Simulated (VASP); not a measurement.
A VASP calculation is set up with these files.

**POSCAR**
```
NaNbO3
1
    4.0093400000     0.0000000000     0.0000000000
    0.0000000000     4.0093400000     0.0000000000
    0.0000000000     0.0000000000     4.0093400000
Na Nb O
1 1 3
Direct
  0.0299301132   0.0124708805   0.0000000000
  0.5000000000   0.5000000000   0.5000000000
  0.5000000000   0.5000000000   0.0000000000
  0.0000000000   0.5000000000   0.5000000000
  0.5000000000   0.0000000000   0.5000000000
```

### KPOINTS
```
Automatic mesh
0
Gamma
4 4 4
0 0 0
```

INCAR:
```
SYSTEM = NaNbO3
PREC = Accurate
ENCUT = 520
EDIFF = 1E-6
NELM = 100
ALGO = Normal
LREAL = .FALSE.
LASPH = .TRUE.
ISMEAR = 0
SIGMA = 0.05
GGA = PE
LMAXMIX = 4
LWAVE = .FALSE.
LCHARG = .FALSE.
ISIF = 2
IBRION = 2
NSW = 40
EDIFFG = 0.01
```

POTCAR, in this order: Na_pv Nb_sv O (PBE.64 set). Program: vasp_std.

### Question
Does this input run properly? What does VASP do?

### Answer
There is a fault: EDIFFG is positive, so the stop tests the energy change and not the forces. The run ends without an error. Against the sound run, the energy per atom (σ→0) goes up by 0.016 eV/atom; the pressure falls by 2.39 GPa; the largest force rises by 0.328 eV/Å; the band gap falls by 0.53 eV.

**standard output**
```
 POSCAR found type information on POSCAR NaNbO
 POSCAR found :  3 types and       5 ions
 Reading from existing POTCAR
 Reading from existing POTCAR
 LDA part: xc-table for (Slater+PW92), standard interpolation
 POSCAR, INCAR and KPOINTS ok, starting setup
 WAVECAR not read
 entering main loop
       N       E                     dE             d eps       ncg     rms          rms(c)
DAV:   1     0.466213822534E+03    0.46621E+03   -0.20357E+04  1380   0.188E+03
DAV:   2     0.578991669656E+01   -0.46042E+03   -0.44841E+03  1612   0.603E+02
DAV:   3    -0.458312324600E+02   -0.51621E+02   -0.49979E+02  2232   0.179E+02
DAV:   4    -0.480081001014E+02   -0.21769E+01   -0.21737E+01  2102   0.356E+01
DAV:   5    -0.480736749927E+02   -0.65575E-01   -0.65565E-01  2291   0.446E+00    0.191E+01
DAV:   6    -0.391939785004E+02    0.88797E+01   -0.51272E+01  2088   0.532E+01    0.703E+00
DAV:   7    -0.389330162203E+02    0.26096E+00   -0.34830E+00  1925   0.139E+01    0.357E+00
DAV:   8    -0.389237462082E+02    0.92700E-02   -0.47242E-01  2307   0.641E+00    0.110E+00
DAV:   9    -0.389105870691E+02    0.13159E-01   -0.74223E-02  2059   0.256E+00    0.557E-01
DAV:  10    -0.389109227060E+02   -0.33564E-03   -0.19492E-02  1760   0.117E+00    0.111E-01
DAV:  11    -0.389108027921E+02    0.11991E-03   -0.12827E-03  1972   0.292E-01    0.502E-02
DAV:  12    -0.389108281992E+02   -0.25407E-04   -0.12938E-04  1997   0.101E-01    0.240E-02
DAV:  13    -0.389108310773E+02   -0.28781E-05   -0.31799E-05  1986   0.437E-02    0.895E-03
DAV:  14    -0.389108304291E+02    0.64824E-06   -0.94453E-06  1889   0.202E-02
   1 F= -.38910830E+02 E0= -.38910830E+02  d E =-.389108E+02
 curvature:   0.00 expect dE= 0.000E+00 dE for cont linesearch  0.000E+00
 trial: gam= 0.00000 g(F)=  0.244E-02 g(S)=  0.000E+00 ort = 0.000E+00 (trialstep = 0.100E+01)
 search vector abs. value=  0.244E-02
 bond charge predicted
       N       E                     dE             d eps       ncg     rms          rms(c)
DAV:   1    -0.389113826406E+02   -0.55156E-03   -0.43521E-01  1532   0.646E+00    0.103E-01
DAV:   2    -0.389131897966E+02   -0.18072E-02   -0.20335E-02  1581   0.127E+00    0.715E-02
DAV:   3    -0.389131972220E+02   -0.74255E-05   -0.41276E-04  2086   0.181E-01    0.439E-02
DAV:   4    -0.389131861170E+02    0.11105E-04   -0.73690E-05  2059   0.103E-01    0.919E-03
DAV:   5    -0.389131868847E+02   -0.76766E-06   -0.12353E-05  1910   0.271E-02    0.740E-03
DAV:   6    -0.389131864158E+02    0.46884E-06   -0.14237E-06  1334   0.168E-02
   2 F= -.38913186E+02 E0= -.38913186E+02  d E =-.235599E-02
 ZBRENT: can't locate minimum, use default step
 trial-energy change:   -0.002356  1 .order   -0.002352   -0.002440   -0.002265
 step:   4.0000(harm= 13.9013)  dis= 0.02980  next Energy=   -38.927790 (dE=-0.170E-01)
 bond charge predicted
       N       E                     dE             d eps       ncg     rms          rms(c)
DAV:   1    -0.389033443633E+02    0.98425E-02   -0.39280E+00  1580   0.194E+01    0.316E-01
DAV:   2    -0.389191888477E+02   -0.15844E-01   -0.17873E-01  1588   0.377E+00    0.214E-01
DAV:   3    -0.389192389929E+02   -0.50145E-04   -0.34699E-03  2027   0.525E-01    0.134E-01
DAV:   4    -0.389191330298E+02    0.10596E-03   -0.61733E-04  2070   0.307E-01    0.268E-02
DAV:   5    -0.389191392225E+02   -0.61927E-05   -0.10923E-04  1882   0.840E-02    0.198E-02
DAV:   6    -0.389191360675E+02    0.31550E-05   -0.17043E-05  2012   0.551E-02    0.596E-03
DAV:   7    -0.389191367075E+02   -0.64004E-06   -0.21906E-06  1351   0.134E-02
   3 F= -.38919137E+02 E0= -.38919137E+02  d E =-.830628E-02
 curvature:  -2.86 expect dE=-0.321E-01 dE for cont linesearch -0.317E-02
 trial: gam= 0.00000 g(F)=  0.112E-01 g(S)=  0.000E+00 ort = 0.165E-02 (trialstep = 0.348E+00)
 search vector abs. value=  0.112E-01
 reached required accuracy - stopping structural energy minimisation
```

OUTCAR:
```
------------------------ aborting loop because EDIFF is reached ----------------------------------------
  FORCE on cell =-STRESS in cart. coord.  units (eV):
  Direction    XX          YY          ZZ          XY          YZ          ZX
  --------------------------------------------------------------------------------------
  Total       -1.7764155     -1.8354972     -1.8490009      0.0283327      0.0000000      0.0000000
  in kB      -44.1607541    -45.6294930    -45.9651877      0.7043366      0.0000000      0.0000000
  external PRESSURE =     -45.2518116 kB  Pullay stress =       0.0000000 kB
  volume of cell :       64.45
      direct lattice vectors                 reciprocal lattice vectors
     4.009340000  0.000000000  0.000000000     0.249417610  0.000000000  0.000000000
     0.000000000  4.009340000  0.000000000     0.000000000  0.249417610  0.000000000
     0.000000000  0.000000000  4.009340000     0.000000000  0.000000000  0.249417610
 POSITION                                       TOTAL-FORCE (eV/Angst)
 -----------------------------------------------------------------------------------
      0.10389      0.04288      0.00000        -0.013774     -0.006256      0.000000
      2.03447      2.01732      2.00467         0.310077      0.131908      0.000000
      1.99217      1.99965      0.00000         0.010480      0.004494      0.000000
      0.01146      1.99930      2.00467        -0.317160      0.004103      0.000000
      1.99202      0.00485      2.00467         0.010377     -0.134249      0.000000
 -----------------------------------------------------------------------------------
    total drift:                               -0.001501     -0.001006      0.000006
  FREE ENERGIE OF THE ION-ELECTRON SYSTEM (eV)
  ---------------------------------------------------
  free  energy   TOTEN  =       -38.9191367075 eV

  energy  without entropy=      -38.9191367075  energy(sigma->0) =      -38.91913671

 reached required accuracy - stopping structural energy minimisation
```
(Selected blocks of OUTCAR.)

To mend it, set EDIFFG = -0.01.

The mended run (PBE GGA, plane waves, VASP's PBE PAW potentials (set 64)) converges, and its OSZICAR ends with
```
  35 F= -.39000665E+02 E0= -.39000665E+02  d E =-.258636E-04
```

The structure comes from a computed database's NaNbO3 entry (Pm-3m); how it stands against other phases isn't given here.
